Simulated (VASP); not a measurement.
# NaScTe2 (P1) in VASP: single point with r2SCAN

Aim: the single point of NaScTe2 with r2SCAN.

Program: VASP 6.6.1. These are calculated values, not measurements. Logs are shortened: lines on timing, memory, paths and dates and some standing lists are left out, and cuts for length are marked.

## 1. The structure

The typed cell holds 4 atoms: a = 4.114 Å, b = 4.099 Å, c = 7.775 Å, α = 74.48°, β = 105.33°, γ = 119.86°.

The cell was built by a generator and needn't be a form met in nature.

## 2. Single point, r2SCAN

Input file POSCAR:

```
NaScTe2
1.0
    4.1136601400      0.0093384600     -0.0011975400
   -2.0487429100      3.5498754800      0.0088526700
   -2.0562656400      1.1971354300      7.4020846700
Na Sc Te
1 1 2
Direct
    0.0492740000      0.8858680000      0.9737310000
    0.5405010000      0.5516370000      0.4765860000
    0.2601410000      0.6851300000      0.7283620000
    0.6993350000      0.2751280000      0.2849740000
```

Input file INCAR.step1:

```
SYSTEM = NaScTe2
PREC = Accurate ; ENCUT = 520
ISMEAR = -5 ; SIGMA = 0.0941
LREAL = .FALSE. ; LASPH = .TRUE.
NELM = 100 ; LMAXMIX = 4
GGA = PE ; ALGO = Normal
EDIFF = 1E-4 ; LWAVE = .TRUE.
LCHARG = .FALSE.
```

Input file INCAR.step2:

```
SYSTEM = NaScTe2
PREC = Accurate ; ENCUT = 520
EDIFF = 1E-6 ; ISMEAR = 0
SIGMA = 0.0941 ; LREAL = .FALSE.
LASPH = .TRUE. ; NELM = 100
ALGO = Normal ; ISIF = 2
LWAVE = .FALSE. ; LCHARG = .FALSE.
LMAXMIX = 4 ; METAGGA = R2SCAN
LMIXTAU = .TRUE. ; LORBIT = 10
ISTART = 1
```

Input file KPOINTS:

```
Automatic mesh
0
Gamma
  5 5 3
  0 0.5 0.5
```

Potentials or basis: VASP PAW PBE potentials, release 64 (Na_pv, Sc_sv, Te).

The run is started by

```sh
> cat potpaw_PBE.64/Na_pv/POTCAR potpaw_PBE.64/Sc_sv/POTCAR potpaw_PBE.64/Te/POTCAR > POTCAR
> cp INCAR.step1 INCAR
> mpirun -np 1 vasp_std > vasp.out
> cp INCAR.step2 INCAR
> mpirun -np 1 vasp_std > vasp.out
```

OUTCAR:

```text
SYSTEM = NaScTe2
   PREC = Accurate
   ENCUT = 520
   EDIFF = 1E-6
   ISMEAR = 0
   LREAL = .FALSE.
   LASPH = .TRUE.
   NELM = 100
   ISIF = 2
   METAGGA = R2SCAN
   LORBIT = 10
   ISTART = 1

 ion  position               nearest neighbor table
   1  0.049  0.886  0.974-   3 2.74   4 3.03   3 3.12   3 3.13   4 3.15
   2  0.541  0.552  0.477-   4 2.47   4 2.77   3 2.80   3 2.96   4 3.12   3 3.34
   3  0.260  0.685  0.728-   1 2.74   2 2.80   2 2.96   1 3.12   1 3.13   2 3.34
   4  0.699  0.275  0.285-   2 2.47   2 2.77   1 3.03   2 3.12   1 3.15

  LATTYP: Found a triclinic cell.
 ALAT       =     4.1148445461
 B/A-ratio  =     0.9997147809
 C/A-ratio  =     1.8855060806
 COS(alpha) =     0.0019354012
 COS(beta)  =     0.2610107464
 COS(gamma) =     0.5037831576

  Lattice vectors:

 A1 = (   2.0649172300,   3.5592139400,   0.0076551300)
 A2 = (   4.1136601400,   0.0093384600,  -0.0011975400)
 A3 = (   0.0075227300,   2.3527400500,  -7.3932320000)

Analysis of symmetry for initial positions (statically):
=====================================================================
 Subroutine PRICEL returns:
 Original cell was already a primitive cell.

 Routine SETGRP: Setting up the symmetry group for a
 triclinic supercell.

 Subroutine GETGRP returns: Found  1 space group operations
 (whereof  1 operations were pure point group operations)
 out of a pool of  2 trial point group operations.

The static configuration has the point symmetry C_1 .

Analysis of symmetry for dynamics (positions and initial velocities):
=====================================================================
 Subroutine PRICEL returns:
 Original cell was already a primitive cell.

 Routine SETGRP: Setting up the symmetry group for a
 triclinic supercell.

 Subroutine GETGRP returns: Found  1 space group operations
 (whereof  1 operations were pure point group operations)
 out of a pool of  2 trial point group operations.

The dynamic configuration has the point symmetry C_1 .

 Subroutine INISYM returns: Found  1 space group operations
 (whereof  1 operations are pure point group operations),
 and found     1 'primitive' translations

----------------------------------------------------------------------------------------

                                     Primitive cell

  volume of cell :     108.1846

  direct lattice vectors                    reciprocal lattice vectors
     4.113660140  0.009338460 -0.001197540     0.242787725  0.140008577  0.044801815
    -2.048742910  3.549875480  0.008852670    -0.000652197  0.281437580 -0.045697936
    -2.056265640  1.197135430  7.402084670     0.000040059 -0.000313940  0.135158978
[... 102 lines left out ...]
   EFERMI =   0.00;   METHOD = LEGACY
   ISMEAR =     0;   SIGMA  =   0.09  broadening in eV -4-tet -1-fermi 0-gaus
   EFERMI_NEDOS =   21; number of points for ismear=-14 and -15
   IALGO  =     38    algorithm
   IMIX   =      4    mixing-type and parameters
     AMIX     =   0.40;   BMIX     =  1.00
     AMIX_MAG =   1.60;   BMIX_MAG =  1.00
  volume/ion in A,a.u.               =      27.05       182.52
  Fermi-wavevector in a.u.,A,eV,Ry     =   1.067563  2.017401 15.506433  1.139691
  Thomas-Fermi vector in A             =   2.203183
   LORBIT       =     10    0 simple, 1 ext, 2 COOP (PROOUT), +10 PAW based schemes
   METAGGA = R2SCAN    functional components
   LHFCALC =     F    Hartree Fock is set to
   AEXX    =    0.0000 exact exchange contribution
   IVDW    =     0    specifies the selected vdW correction
   LEPSILON=     F    determine dielectric tensor
   LRPA    =     F    only Hartree local field effects (RPA)
 non-spin polarized calculation
 Gauss-broadening in eV      SIGMA  =   0.09
  energy-cutoff  :      520.00
  volume of cell :      108.18
 maximum number of plane-waves:      2930
   NGX = 15   NGY = 15   NGZ = 29

 number of electron      29.9999996 magnetization

 Free energy of the ion-electron system (eV)
  ---------------------------------------------------
  ext. energy  EPLUGINS =         0.00000000
  ---------------------------------------------------
  free energy    TOTEN  =       -70.21098472 eV

  energy without entropy =      -70.21098472  energy(sigma->0) =      -70.21098472

 E-fermi :   4.8594     XC(G=0):  -9.5430

 val. band max:        4.4331801957   @ k =   0.0000   0.1000   0.1667
 cond. band min:       5.6930698705   @ k =   0.4000   0.5000   0.1667
 fundamental gap:      1.2598896748
 Fermi energy:         4.8593712284

 k-point     1 :       0.0000    0.1000    0.1667
  band No.  band energies     occupation
      1     -47.3138      2.00000
      2     -25.0280      2.00000
      3     -25.0024      2.00000
      4     -24.9761      2.00000
      5     -20.2683      2.00000
      6     -20.2456      2.00000
[... 505 lines left out ...]
      6     -20.2535      2.00000
[... 11 lines left out ...]
     18       7.2420      0.00000
     19       7.5353      0.00000

 [... further k-points ...]

------------------------ aborting loop because EDIFF is reached ----------------------------------------

  FORCE on cell =-STRESS in cart. coord.  units (eV):
  Direction    XX          YY          ZZ          XY          YZ          ZX
  --------------------------------------------------------------------------------------
  -------------------------------------------------------------------------------------
  Total        5.9119640      5.0730846      5.7275926     -3.3846616      3.1426230     -5.9242201
  in kB       87.5542269     75.1307002     84.8237479    -50.1257158     46.5412050    -87.7357352
  external PRESSURE =      82.5028916 kB  Pullay stress =       0.0000000 kB

 VOLUME and BASIS-vectors are now :
 -----------------------------------------------------------------------------
  energy-cutoff  :      520.00
  volume of cell :      108.18
      direct lattice vectors                 reciprocal lattice vectors
     4.113660140  0.009338460 -0.001197540     0.242787725  0.140008577  0.044801815
    -2.048742910  3.549875480  0.008852670    -0.000652197  0.281437580 -0.045697936
    -2.056265640  1.197135430  7.402084670     0.000040059 -0.000313940  0.135158978

 POSITION                                       TOTAL-FORCE (eV/Angst)
 -----------------------------------------------------------------------------------
     -3.61447      4.31087      7.21542        -0.545876      0.417106      0.383830
      0.11329      2.53383      3.53197        -1.986916      0.783939      2.845051
     -1.83123      3.30650      5.39715        -0.157051      0.217372     -0.606184
      1.72718      1.32435      2.11100         2.689844     -1.418417     -2.622697
 -----------------------------------------------------------------------------------
    total drift:                               -0.009319      0.019556      0.023233

  FREE ENERGIE OF THE ION-ELECTRON SYSTEM (eV)
  ---------------------------------------------------
  free  energy   TOTEN  =       -70.2109847195 eV

  energy  without entropy=      -70.2109847195  energy(sigma->0) =      -70.21098472

 total charge

# of ion       s       p       d       tot
------------------------------------------
    1        0.059   5.991   0.000   6.050
    2        2.196   6.163   1.071   9.430
    3        1.356   2.202   0.013   3.572
    4        1.363   2.280   0.020   3.663
--------------------------------------------------
tot          4.974  16.637   1.105  22.716
```

OUTCAR.step1:

```text
SYSTEM = NaScTe2
   PREC = Accurate
   ENCUT = 520
   ISMEAR = -5
   LREAL = .FALSE.
   LASPH = .TRUE.
[... 764 lines left out ...]
      0.11329      2.53383      3.53197        -1.895288      0.788159      2.698162
     -1.83123      3.30650      5.39715        -0.146539      0.192754     -0.603319
      1.72718      1.32435      2.11100         2.550007     -1.362307     -2.470518
 -----------------------------------------------------------------------------------
    total drift:                                0.000259      0.001374     -0.001298

  FREE ENERGIE OF THE ION-ELECTRON SYSTEM (eV)
  ---------------------------------------------------
  free  energy   TOTEN  =       -17.4287173594 eV

  energy  without entropy=      -17.4287173594  energy(sigma->0) =      -17.42871736
```

Run time: 5.7 min. Hardware: 1 thread of Intel Xeon Platinum 8375C at 2.90GHz (Ice Lake), shared host; peak memory 0.3 GiB.

What came out:

| Quantity | Value |
| --- | --- |
| Free energy | -70.2110 eV |
| Pressure | 8.3 GPa |
| Largest force | 4.016 eV/Å |
| Band gap on the k mesh | 1.26 eV, indirect (least direct gap 1.65 eV) |
| Valence electrons inside the program's atomic spheres | Na 6.05; Sc 9.43; Te 3.57, 3.66 |

Forces on the atoms (eV/Å):
```
Na  -0.546  0.417  0.384
Sc  -1.987  0.784  2.845
Te  -0.157  0.217 -0.606
Te   2.690 -1.418 -2.623
```

Levels at points of the mesh, in eV from the valence-band top:
```csv
k point,band 12,band 13,band 14,band 15,band 16,band 17,band 18,band 19
"(0.00, 0.50, 0.50)",-2.12,-1.76,-1.54,-1.13,1.29,2.37,2.74,2.88
```

Caveat: the PAW data sets were made with another functional, which shifts forces and pressure a little; spin-orbit coupling is left out, which moves the levels of the heavy elements. r2SCAN opens gaps a little over a GGA but as a rule still falls short of measured ones.
